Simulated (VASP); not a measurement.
Calculation: PBE GGA, VASP's PBE PAW potentials (set 64) (plane waves; VASP 6.6.1).

Input for VASP

**KPOINTS**
```
Automatic mesh
0
gamma
12 12 12
0 0 0
```

### POSCAR
```
CuZn
1
    2.9605579614     0.0000000000    -0.0000000000
   -0.0000000000     2.9605579614    -0.0000000000
    0.0000000000    -0.0000000000     2.9605579614
Zn Cu
1 1
Direct
  0.4662225833   0.5000000000   0.5000000000
  0.0000000000   0.0000000000   0.0000000000
```

**INCAR**
```
GGA = PE
LASPH = .TRUE.   ! aspherical one-centre terms
LCHARG = .FALSE.
LREAL = .FALSE.   ! projection in real space or not
ISMEAR = 1   ! Methfessel-Paxton
LWAVE = .FALSE.
NELM = 100   ! most electronic steps
SYSTEM = CuZn
ISIF = 2   ! forces and stress, cell fixed
LMAXMIX = 4
ENCUT = 480
PREC = Accurate
EDIFF = 1E-7   ! SCF stop (eV)
SIGMA = 0.1
ALGO = Normal
```

POTCAR, in this order: Zn Cu (PBE.64 set). Program: vasp_std.

Output of the run:

OSZICAR:
```
       N       E                     dE             d eps       ncg     rms          rms(c)
DAV:   1     0.108434333216E+03    0.10843E+03   -0.11033E+04  6136   0.238E+03
DAV:   2    -0.309745248055E+01   -0.11153E+03   -0.10854E+03  5929   0.320E+02
DAV:   3    -0.603241515001E+01   -0.29350E+01   -0.29262E+01  7203   0.706E+01
DAV:   4    -0.605263055402E+01   -0.20215E-01   -0.20212E-01  6951   0.524E+00
DAV:   5    -0.605289358121E+01   -0.26303E-03   -0.26302E-03  7743   0.626E-01    0.943E+00
DAV:   6    -0.592319154585E+01    0.12970E+00   -0.17101E+01  6373   0.108E+02    0.604E+00
DAV:   7    -0.499291895552E+01    0.93027E+00   -0.38506E+00  6198   0.103E+02    0.222E+00
DAV:   8    -0.499661951179E+01   -0.37006E-02   -0.20233E-01  8099   0.650E+00    0.127E+00
DAV:   9    -0.498705144695E+01    0.95681E-02   -0.22629E-02  7278   0.388E+00    0.522E-02
DAV:  10    -0.498706924228E+01   -0.17795E-04   -0.56366E-04  8349   0.386E-01    0.270E-02
DAV:  11    -0.498707019394E+01   -0.95166E-06   -0.20039E-05  8599   0.982E-02    0.120E-02
DAV:  12    -0.498706954783E+01    0.64611E-06   -0.97541E-07  8963   0.225E-02    0.345E-03
DAV:  13    -0.498706914447E+01    0.40336E-06   -0.34474E-07  6343   0.143E-02    0.143E-03
DAV:  14    -0.498706901799E+01    0.12648E-06   -0.11240E-07  3732   0.101E-02    0.246E-04
DAV:  15    -0.498706902350E+01   -0.55015E-08   -0.12941E-08  3591   0.213E-03
   1 F= -.49870690E+01 E0= -.49872646E+01  d E =0.586610E-03
```

OUTCAR:
```
------------------------ aborting loop because EDIFF is reached ----------------------------------------
  FORCE on cell =-STRESS in cart. coord.  units (eV):
  Direction    XX          YY          ZZ          XY          YZ          ZX
  --------------------------------------------------------------------------------------
  Total        0.1705058      0.2694598      0.2694598      0.0000000      0.0000000     -0.0000000
  in kB       10.5275892     16.6373384     16.6373384      0.0000000      0.0000000     -0.0000000
  external PRESSURE =      14.6007553 kB  Pullay stress =       0.0000000 kB
  volume of cell :       25.95
      direct lattice vectors                 reciprocal lattice vectors
     2.960557961  0.000000000  0.000000000     0.337774167  0.000000000  0.000000000
     0.000000000  2.960557961  0.000000000     0.000000000  0.337774167  0.000000000
     0.000000000  0.000000000  2.960557961     0.000000000  0.000000000  0.337774167
 POSITION                                       TOTAL-FORCE (eV/Angst)
 -----------------------------------------------------------------------------------
      1.38028      1.48028      1.48028         0.440298      0.000000     -0.000000
      0.00000      0.00000      0.00000        -0.440298      0.000000      0.000000
 -----------------------------------------------------------------------------------
    total drift:                                0.000246     -0.000000      0.000013
  FREE ENERGIE OF THE ION-ELECTRON SYSTEM (eV)
  ---------------------------------------------------
  free  energy   TOTEN  =        -4.9870690235 eV

  energy  without entropy=       -4.9876556338  energy(sigma->0) =       -4.98726456
```
(Selected blocks of OUTCAR.)

The compound is CuZn in the CsCl type structure. This cell was strained or had an atom moved on purpose. The electron count is odd and the run is not spin-polarised, which forces a metal.
